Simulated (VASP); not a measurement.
**InSb (F-43m): a series in uniaxial stress along [001]**

Strain engineering needs slopes: what does uniaxial stress along [001] do to the lattice and the band edges of InSb?

Main program and level: VASP 6.6.1; PBEsol; plane waves and PAW (In_d, Sb), in the first sound run; inputs show where later runs differ.

## 1. The starting structure

The structure is cubic, space group F-43m (No. 216). The conventional cell has a = 6.479 Å, b = 6.479 Å, c = 6.479 Å, α = 90.00°, β = 90.00°, γ = 90.00°. In has 4 Sb at 2.81 Å nearest. Sb has 4 In at 2.81 Å nearest. Farther neighbours are not listed.

## 2. Relax the crystal, PBEsol

The series starts from the cell that this level prefers, so that zero strain is near zero stress.

This step took 2 runs in a row; the last is shown.

Level: PBEsol; plane waves and PAW (In_d, Sb).

INCAR

```
SYSTEM = InSb
PREC = Accurate
ENCUT = 450
EDIFF = 1E-07
NELM = 120
ISMEAR = 0
SIGMA = 0.02
LREAL = .FALSE.
ALGO = Normal
GGA = PS
NBANDS = 15
LASPH = .TRUE.
LORBIT = 11
LWAVE = .FALSE.
LCHARG = .FALSE.
KPAR = 16
IBRION = 2
NSW = 40
ISIF = 3
EDIFFG = -0.005
POTIM = 0.4
```

POSCAR

```
InSb
1.0
    0.0000000000      3.2608859926      3.2608859926
    3.2608859926      0.0000000000      3.2608859926
    3.2608859926      3.2608859926      0.0000000000
In Sb
1 1
Direct
    0.0000000000      0.0000000000      0.0000000000
    0.2500000000      0.2500000000      0.2500000000
```

KPOINTS

```
Automatic mesh
0
Gamma
8 8 8
0 0 0
```

Potentials, in the order of the species: In_d and Sb (PBE family, release 64).

Launch:

```bash
$ mpirun -np 16 vasp_std
```

What it wrote:

```text
[banner, memory and clock lines left out]
running   16 mpi-ranks, on    1 nodes
[...]
|                                                                             |
|           W    W    AA    RRRRR   N    N  II  N    N   GGGG   !!!           |
|           W    W   A  A   R    R  NN   N  II  NN   N  G    G  !!!           |
|           W    W  A    A  R    R  N N  N  II  N N  N  G       !!!           |
|           W WW W  AAAAAA  RRRRR   N  N N  II  N  N N  G  GGG   !            |
|           WW  WW  A    A  R   R   N   NN  II  N   NN  G    G                |
|           W    W  A    A  R    R  N    N  II  N    N   GGGG   !!!           |
|                                                                             |
|     For optimal performance we recommend to set                             |
|       NCORE = 2 up to number-of-cores-per-socket                            |
|     NCORE specifies how many cores store one orbital (NPAR=cpu/NCORE).      |
|     This setting can greatly improve the performance of VASP for DFT.       |
[...]
|     You enforced a specific xc type in the INCAR file but a different       |
|     [... a line on the potential file left out ...]
|     I HOPE YOU KNOW WHAT YOU ARE DOING!                                     |
|                                                                             |

 LDA part: xc-table for (Slater+PW92), standard interpolation
 POSCAR, INCAR and KPOINTS ok, starting setup
[...]
entering main loop
       N       E                     dE             d eps       ncg     rms          rms(c)
DAV:   1     0.109302008138E+03    0.10930E+03   -0.73916E+03   870   0.106E+03
DAV:   2    -0.525982121484E+00   -0.10983E+03   -0.10683E+03   919   0.277E+02
DAV:   3    -0.763874222157E+01   -0.71128E+01   -0.70817E+01  1108   0.755E+01
DAV:   4    -0.782722606881E+01   -0.18848E+00   -0.18838E+00  1080   0.143E+01
[...]
DAV:  11    -0.769585218264E+01   -0.21065E-04   -0.36290E-05   975   0.516E-02    0.226E-02
DAV:  12    -0.769585279660E+01   -0.61397E-06   -0.13049E-06  1070   0.963E-03    0.597E-03
DAV:  13    -0.769585275064E+01    0.45963E-07   -0.60730E-07  1024   0.604E-03
   1 F= -.76958528E+01 E0= -.76958226E+01  d E =-.769585E+01
[...]
reached required accuracy - stopping structural energy minimisation
```

Wall time 4.4 s (16 MPI ranks of Intel Xeon Platinum 8559C (Emerald Rapids), shared host); peak memory 3.2 GiB.

Lines that name or quote the potential files are left out of all logs, and their timing lines are given in words.

From OUTCAR (step 2):

```text
  Total       -0.0015933     -0.0015933     -0.0015933     -0.0000000      0.0000000     -0.0000000
  in kB       -0.0368094     -0.0368094     -0.0368094     -0.0000000      0.0000000     -0.0000000
  external PRESSURE =      -0.0368094 kB  Pullay stress =       0.0000000 kB

 POSITION                                       TOTAL-FORCE (eV/Angst)
 -----------------------------------------------------------------------------------
      0.00000      0.00000      0.00000        -0.000000     -0.000000      0.000000
      1.63044      1.63044      1.63044         0.000000      0.000000     -0.000000
 -----------------------------------------------------------------------------------
    total drift:                               -0.000000     -0.000000     -0.000000

  FREE ENERGIE OF THE ION-ELECTRON SYSTEM (eV)
  ---------------------------------------------------
  free  energy   TOTEN  =        -7.6958527506 eV

  energy  without entropy=       -7.6957924919  energy(sigma->0) =       -7.69582262

 reached required accuracy - stopping structural energy minimisation

[... 3 further parts left out ...]
[key lines of the parts left out:]
E-fermi :   4.7638
```

Numbers from this step:

| Property | Result |
| --- | --- |
| energy(sigma→0) of the program | -7.6958 eV |
| stress, compression positive | xx, yy, zz 0.00, 0.00, 0.00 GPa |
| volume | 69.348 Å³ |
| ionic steps | 1 |

## 3. Strain across the axis, PBEsol

One member in full: the axis is strained by -0.5 %, and the two directions across it are strained alike until their mean stress is under 0.012 GPa or five steps are spent.

This step took 3 runs, each at a new trial strain with the atoms of the one before; the last is shown.

Level: PBEsol; plane waves and PAW (In_d, Sb); cell typed or built by script.

INCAR, as its differences from that of step 2:

```diff
@@ -15,7 +15,7 @@
 LCHARG = .FALSE.
-KPAR = 16
-IBRION = 2
-NSW = 40
-ISIF = 3
-EDIFFG = -0.005
-POTIM = 0.4
+KPAR = 4
+IBRION = 1
+NSW = 25
+ISIF = 2
+EDIFFG = -0.004
+POTIM = 0.3
```

POSCAR

```
InSb
1.0
    0.0000000000      3.2668994860      3.2445815630
    3.2668994860      0.0000000000      3.2445815630
    3.2668994860      3.2668994860      0.0000000000
In Sb
1 1
Direct
    0.0000000000      0.0000000000      0.0000000000
    0.2500000000      0.2500000000      0.2500000000
```

KPOINTS is that of step 2.

Launch:

```bash
$ mpirun -np 4 vasp_std
```

What it wrote:

```text
[banner, memory and clock lines left out]
running    4 mpi-ranks, on    1 nodes
[...]
[... a notice as in an earlier step ...]

 LDA part: xc-table for (Slater+PW92), standard interpolation
 POSCAR, INCAR and KPOINTS ok, starting setup
[...]
entering main loop
       N       E                     dE             d eps       ncg     rms          rms(c)
DAV:   1     0.106593474397E+03    0.10659E+03   -0.73751E+03  1770   0.106E+03
DAV:   2    -0.938149862278E+00   -0.10753E+03   -0.10441E+03  1938   0.272E+02
DAV:   3    -0.764648547409E+01   -0.67083E+01   -0.66844E+01  2260   0.738E+01
DAV:   4    -0.782791177743E+01   -0.18143E+00   -0.18138E+00  2170   0.142E+01
[...]
DAV:  11    -0.769567889608E+01   -0.20503E-04   -0.35885E-05  2008   0.497E-02    0.221E-02
DAV:  12    -0.769567955230E+01   -0.65622E-06   -0.12454E-06  2365   0.787E-03    0.573E-03
DAV:  13    -0.769567949734E+01    0.54958E-07   -0.54783E-07  2176   0.566E-03
   1 F= -.76956795E+01 E0= -.76956637E+01  d E =-.769568E+01
 BRION: g(F)=  0.715E-47 g(S)=  0.000E+00
 reached required accuracy - stopping structural energy minimisation
```

Wall time 8.5 s (4 MPI ranks); peak memory 0.8 GiB; 28 s of CPU time.

Parts of OUTCAR (step 3):

```text
  Total       -0.0002246     -0.0002246      0.0685062      0.0000000      0.0000000      0.0000000
  in kB       -0.0051966     -0.0051966      1.5848200      0.0000000      0.0000000      0.0000000
  external PRESSURE =       0.5248089 kB  Pullay stress =       0.0000000 kB

 POSITION                                       TOTAL-FORCE (eV/Angst)
 -----------------------------------------------------------------------------------
      0.00000      0.00000      0.00000         0.000000      0.000000      0.000000
      1.63345      1.63345      1.62229        -0.000000     -0.000000      0.000000
 -----------------------------------------------------------------------------------
    total drift:                               -0.000000     -0.000000      0.000000

  FREE ENERGIE OF THE ION-ELECTRON SYSTEM (eV)
  ---------------------------------------------------
  free  energy   TOTEN  =        -7.6956794973 eV

  energy  without entropy=       -7.6956479509  energy(sigma->0) =       -7.69566372

[... 1 part as in an earlier step ...]

[... 3 further parts left out ...]
[key lines of the parts left out:]
E-fermi :   4.7798
```

This run gave:

```
energy(sigma→0) of the program : -7.6957 eV
stress, compression positive   : xx, yy, zz 0.00, 0.00, 0.16 GPa
ionic steps                    : 1
```

## 4. Band edges, HSE06

Short lines in KPOINTS_OPT sample the zone centre along and across the axis, for masses, and the other valleys.

Level: HSE06; plane waves and PAW (In_d, Sb); cell typed or built by script.

INCAR

```
SYSTEM = InSb
PREC = Accurate
ENCUT = 450
EDIFF = 1E-06
NELM = 100
ISMEAR = 0
SIGMA = 0.02
LREAL = .FALSE.
ALGO = Normal
LHFCALC = .TRUE.
AEXX = 0.25
GGA = PE
HFSCREEN = 0.2
LASPH = .TRUE.
NBANDS = 14
PRECFOCK = Fast
LWAVE = .FALSE.
LCHARG = .FALSE.
KPAR = 4
```

POSCAR is that of step 3.

KPOINTS

```
Automatic mesh
0
Gamma
4 4 4
0 0 0
```

KPOINTS_OPT

```
Line mode
6
Line-mode
Reciprocal
  0.00000000   0.00000000   0.00000000
  0.02581956   0.02581956   0.00000000

  0.00000000   0.00000000   0.00000000
 -0.00000000  -0.02599716  -0.02599716

  0.31000000   0.31000000   0.00000000
  0.50000000   0.50000000   0.00000000

  0.00000000   0.31000000   0.31000000
  0.00000000   0.50000000   0.50000000

  0.45000000   0.45000000   0.45000000
  0.50000000   0.50000000   0.50000000

  0.45000000   0.00000000   0.00000000
  0.50000000   0.00000000   0.00000000

  0.42500000   0.42500000   0.00000000
  0.42500000   0.45099716   0.02599716

  0.50000000   0.50000000   0.50000000
  0.48161723   0.51838277   0.50000000
```

Launch:

```bash
$ mpirun -np 4 vasp_std
```

What it wrote:

```text
[banner, memory and clock lines left out]
running    4 mpi-ranks, on    1 nodes
[...]
LDA part: xc-table for (Slater+PW92), standard interpolation
 found WAVECAR, reading the header
 POSCAR, INCAR and KPOINTS ok, starting setup
[...]
reading WAVECAR
 the WAVECAR file was read successfully
 initial charge from wavefunction
 entering main loop
       N       E                     dE             d eps       ncg     rms          rms(c)
DAV:   1    -0.835140510003E+01   -0.83514E+01   -0.22514E+00   442   0.142E+01    0.184E+01
DAV:   2    -0.837124967594E+01   -0.19845E-01   -0.64000E-02   428   0.220E+00    0.122E+01
DAV:   3    -0.836939493101E+01    0.18547E-02   -0.58757E-03   564   0.982E-01    0.772E+00
DAV:   4    -0.836860613557E+01    0.78880E-03   -0.50591E-04   426   0.297E-01    0.462E+00
[...]
DAV:   9    -0.836831393293E+01   -0.17628E-05   -0.14072E-06   374   0.108E-02    0.347E-01
DAV:  10    -0.836831700837E+01   -0.30754E-05   -0.60194E-07   296   0.646E-03    0.205E-01
DAV:  11    -0.836831800229E+01   -0.99392E-06   -0.35006E-07   278   0.469E-03
   1 F= -.83683180E+01 E0= -.83683180E+01  d E =-.114055E-19
 Start KPOINTS_OPT (optional k-point list driver)
k-point batch [1-13\48]
       N       E                     dE             ncg
DAV:   1     0.555686980267E+03   -0.45677E+03      364
DAV:   2    -0.124189532977E+04   -0.17976E+04      376
DAV:   3    -0.137705733357E+04   -0.13516E+03      430
DAV:   4    -0.138484156645E+04   -0.77842E+01      414
DAV:   5    -0.138502447769E+04   -0.18291E+00      498
DAV:   6    -0.138502911485E+04   -0.46372E-02      490
DAV:   7    -0.138502919454E+04   -0.79687E-04      506
DAV:   8    -0.138502919585E+04   -0.13123E-05      354
DAV:   9    -0.138502919598E+04   -0.12388E-06      254
[...]
k-point batch [40-48\48]
       N       E                     dE             ncg
DAV:   1     0.233778142171E+04   -0.40249E+04      266
DAV:   2     0.117730551669E+04   -0.11605E+04      264
DAV:   3     0.108877682863E+04   -0.88529E+02      294
DAV:   4     0.108562214773E+04   -0.31547E+01      358
DAV:   5     0.108550021324E+04   -0.12193E+00      382
DAV:   6     0.108549615563E+04   -0.40576E-02      380
DAV:   7     0.108549607327E+04   -0.82353E-04      388
DAV:   8     0.108549607191E+04   -0.13609E-05      294
DAV:   9     0.108549607183E+04   -0.87424E-07      270
```

Elapsed: 4.2 min, on 4 MPI ranks; peak memory 1.2 GiB.

From OUTCAR (step 4):

```text
  LATTYP: Found a body centered tetragonal cell.
 ALAT       =     4.6200935600
 C/A-ratio  =     1.4045523195

 Subroutine GETGRP returns: Found  8 space group operations
 (whereof  8 operations were pure point group operations)

The static configuration has the point symmetry D_2d.

 Found     13 irreducible k-points:

   k-points           NKPTS =     13   k-points in BZ     NKDIM =     64   number of bands    NBANDS=     14

   dimension x,y,z NGX =    32 NGY =   32 NGZ =   32
   dimension x,y,z NGXF=    64 NGYF=   64 NGZF=   64

   ENCUT  =  450.0 eV  33.07 Ry    5.75 a.u.   7.96  7.96  7.99*2*pi/ulx,y,z

   NELECT =      18.0000    total number of electrons

  exchange ACFDT corr.  =         0.00000000  see jH, gK, PRB 81, 115126

 E-fermi :   4.6644

 k-point     1 :       0.0000    0.0000    0.0000
  band No.  band energies     occupation
    ...
      5     -11.7642      2.00000
      6      -7.0745      2.00000
      7       4.5064      2.00000
      8       4.5064      2.00000
      9       4.5423      2.00000
     10       4.9751      0.00000
     11       8.1704      0.00000
     12       8.1867      0.00000
     13       8.1867      0.00000
     14      11.1084      0.00000

 k-point     2 :       0.2500    0.0000    0.0000
  band No.  band energies     occupation
    ...
      5     -11.7642      2.00000
      6      -6.4947      2.00000
      7       0.7567      2.00000
      8       3.8851      2.00000
      9       3.9219      2.00000
     10       6.0243      0.00000
     11       8.9427      0.00000
     12       8.9522      0.00000
     13      10.0210      0.00000
     14      12.2590      0.00000

 POSITION                                       TOTAL-FORCE (eV/Angst)
 -----------------------------------------------------------------------------------
      0.00000      0.00000      0.00000        -0.000000     -0.000000     -0.000000
      1.63345      1.63345      1.62229         0.000000      0.000000      0.000000
 -----------------------------------------------------------------------------------
    total drift:                               -0.000002     -0.000002     -0.000006

  FREE ENERGIE OF THE ION-ELECTRON SYSTEM (eV)
  ---------------------------------------------------
  free  energy   TOTEN  =        -8.3683180023 eV

  energy  without entropy=       -8.3683180023  energy(sigma->0) =       -8.36831800

[... 1 part as in an earlier step ...]

[... 7 further parts left out ...]
```

Numbers from this step:

| Item | Value |
| --- | --- |
| energy(sigma→0) of the program | -8.3683 eV |

## 5. The whole series

Hybrid runs start from orbitals of a short PBEsol run, not shown.

The other members went through these steps as far as the tables show, with the same cutoff and, step by step, the same mesh; 41 runs are not shown. The session took 2.6 core hours (wall time by ranks) on a shared machine.

| strain along the axis (%) | strain across the axis (%) | stress along the axis, tension positive (GPa) | energy above the unstrained row (meV/atom) |
| --- | --- | --- | --- |
| -2.000 | 0.730 | -0.692 | 1.470 |
| -1.500 | 0.549 | -0.516 | 0.805 |
| -1.000 | 0.368 | -0.335 | 0.343 |
| -0.500 | 0.184 | -0.158 | 0.079 |
| 0 | 0.000 | 0.004 | 0.000 |
| 0.500 | -0.198 | 0.166 | 0.086 |
| 1.000 | -0.359 | 0.370 | 0.375 |
| 1.500 | -0.528 | 0.569 | 0.876 |
| 2.000 | -0.696 | 0.773 | 1.592 |

Slopes at zero strain, from cubics through all rows: strain ratio -0.368, stress over strain 35 GPa.

Band edges at HSE06, counted from the valence-band top at Γ, with one row partly withheld:

| strain along the axis (%) | gap (eV) | conduction band at Γ (eV) | Δ or X valley along z (eV) | Δ or X valley along x (eV) | L valley along [111] (eV) | L valley along [-111] (eV) | second valence level below the top (eV) | third valence level below the top (eV) |
| --- | --- | --- | --- | --- | --- | --- | --- | --- |
| -2.000 | 0.388 | 0.388 | 1.588 | 1.798 | 1.073 | 1.073 | 0.140 | 0.140 |
| -1.500 | 0.403 | 0.403 | 1.647 | 1.804 | 1.096 | 1.096 | 0.106 | 0.106 |
| -1.000 | 0.417 | 0.417 | 1.707 | 1.811 | 1.119 | 1.119 | 0.071 | 0.071 |
| -0.500 | 0.433 | 0.433 | 1.767 | 1.819 | 1.141 | 1.141 | 0.036 | 0.036 |
| 0 | 0.449 | 0.449 | 1.826 | 1.826 | 1.162 | 1.162 | 0.000 | 0.000 |
| 0.500 | 0.428 | 0.428 | 1.850 | 1.798 | 1.147 | 1.147 | 0.000 | 0.037 |
| 1.000 | ? | ? | 1.873 | 1.771 | 1.129 | 1.129 | 0.000 | 0.073 |
| 1.500 | 0.380 | 0.380 | 1.896 | 1.744 | 1.111 | 1.111 | 0.000 | 0.109 |
| 2.000 | 0.356 | 0.356 | 1.919 | 1.717 | 1.091 | 1.091 | 0.000 | 0.146 |

Conduction masses, in electron masses:

```
strain along the axis (%)  conduction mass at Γ, along the axis  conduction mass at Γ, across it  L [111] mass, longitudinal  L [111] mass, transverse along [1-10]
                   -2.000                                 0.025                            0.029                       1.604                                  0.096
                   -1.500                                 0.025                            0.029                       1.651                                  0.097
                   -1.000                                 0.026                            0.028                       1.651                                  0.098
                   -0.500                                 0.026                            0.027                       1.634                                  0.098
                        0                                 0.027                            0.027                       1.653                                  0.099
                    0.500                                 0.027                            0.026                       1.632                                  0.100
                    1.000                                 0.027                            0.025                       1.650                                  0.101
                    1.500                                 0.028                            0.024                       1.681                                  0.102
                    2.000                                 0.028                            0.023                       1.652                                  0.103
```

## 6. Working out the slope

The quantity to fit is the conduction level at Γ above the mean of the three top valence levels at HSE06: 0.481, 0.473, 0.465, 0.457, 0.449, 0.441, 0.417, 0.404 eV in the rows shown.

Fitting a parabola to the 8 known rows (e: strain in %) gives E = − 0.001538 e² − 0.01882 e + 0.4486 in eV; the residuals are 9.5e-4 eV r.m.s.

At e = 1 this predicts 0.4283 eV.

## 7. Prediction against calculation

The calculation gives 0.4285 eV, so the prediction is 0.0002 eV too low.

## 8. Results

```
Poisson ratio                                                                                           : 0.368
Young's modulus along the axis                                                                          : 35 GPa
gap of the unstrained cell, HSE06                                                                       : 0.45 eV
slope at zero strain of the conduction level at Γ above the mean of the three top valence levels, HSE06 : -19 meV per %
error of the predicted row                                                                              : -0.2 meV
valence shear potential |b|, HSE06                                                                      : 1.76 eV
```

**Reading.** As a check, the curvature of the energy gives 34 GPa for the same modulus (energy per volume = E/2 × strain²), 3 % from the slope of the stress. At HSE06 the lowest conduction valley is Γ throughout, and the gap runs between 0.36 and 0.45 eV. Without spin-orbit coupling the three valence levels split by 3|b| times the difference of the strains; the rows within 1 % give |b| = 1.76 eV. The gap at PBEsol is under 0.05 eV in some or all rows and is left out; the elastic columns come from such cells and can be uneven. Hole masses are left out throughout, since the top bands are degenerate or cross in many series; of conduction masses, those of the Γ, L and (for Si and Ge under (001) strain) Δ valleys are kept where they change by under an eighth between rows. HSE06 ran on a coarser mesh than the semilocal levels. Spin-orbit coupling is left out at HSE06, so the valence splittings there lack it. Δ or X levels are the lowest on their line, refined by a parabola unless they lie at X; the gap is read from all points sampled and can differ from the lowest valley by some meV, or by tens of meV where strain moves the valence top off Γ. Temperature, zero-point motion and excitons are left out.

[Lines on the potential files, build, host, timing and source positions are cut from VASP's logs without a mark.]

[Logs are printed without paths, hosts, clocks, repeated set-up lines and the standing remarks that a program may print on its own settings, such as how far it seeks lower states.]

[Hosts, paths, dates, database ids (printed as entryN), source tags and the programs' standing remarks are cut or masked in the printed files.]

[In band tables of VASP the shares of atoms and orbitals are scaled to a sum of 1 inside the atoms' spheres.]
